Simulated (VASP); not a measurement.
Level of theory: LDA (Ceperley-Alder, Perdew-Zunger), VASP's LDA PAW potentials (set 64) (plane waves; VASP).

VASP input:

File POSCAR:
```
NaCl
1
    0.0000000000     2.6266474140     2.6266474140
    2.6266474140    -0.0000000000     2.6266474140
    2.6266474140     2.6266474140     0.0000000000
Na Cl
1 1
Direct
  0.0000000000   0.0000000000   0.0000000000
  0.5000000000   0.5000000000   0.5000000000
```

KPOINTS:
```
Automatic mesh
0
Gamma
9 9 9
0 0 0
```

**INCAR**
```
SYSTEM  =  NaCl
PREC  =  Accurate; ENCUT  =  500; LREAL  =  .FALSE.
LASPH  =  .TRUE.
EDIFF  =  1E-6; NELM  =  100; ALGO  =  Normal
ISMEAR  =  0; SIGMA  =  0.05
IBRION  =  2; NSW  =  40; ISIF  =  3
EDIFFG  =  -0.02; PSTRESS  =  50
LWAVE  =  .FALSE.; LCHARG  =  .FALSE.
```

POTCAR, in this order: Na_pv Cl (LDA.64 set). Program: vasp_std.

Question: Predict the energy per atom (σ→0, without the PV term), band gap (on the k-mesh).

Answer: 
```yaml
energy per atom (σ→0): -3.662 eV/atom
band gap (on the k-mesh): 5.64 eV
```

**OSZICAR**
```
...
DAV:   5    -0.750514796693E+01   -0.21202E-02   -0.21200E-02   977   0.143E+00    0.224E+00
DAV:   6    -0.734570211432E+01    0.15945E+00   -0.28139E-01   894   0.446E+00    0.169E+00
DAV:   7    -0.732526499613E+01    0.20437E-01   -0.60538E-02  1002   0.194E+00    0.103E+00
DAV:   8    -0.732368487326E+01    0.15801E-02   -0.36600E-03   926   0.761E-01    0.209E-01
DAV:   9    -0.732363072472E+01    0.54149E-04   -0.14084E-04   885   0.137E-01    0.780E-02
DAV:  10    -0.732363546791E+01   -0.47432E-05   -0.37242E-05  1077   0.997E-02    0.732E-03
DAV:  11    -0.732363522457E+01    0.24333E-06   -0.21189E-06   654   0.248E-02
   1 F= -.61925515E+01 E0= -.61925515E+01  d E =-.619255E+01
```

The compound is NaCl in the rock salt structure. It was relaxed first under an external pressure of 5 GPa. With PSTRESS set, F and E0 in the last line of OSZICAR include the PV term, so they are the enthalpy of the cell; the DAV lines give its energy.
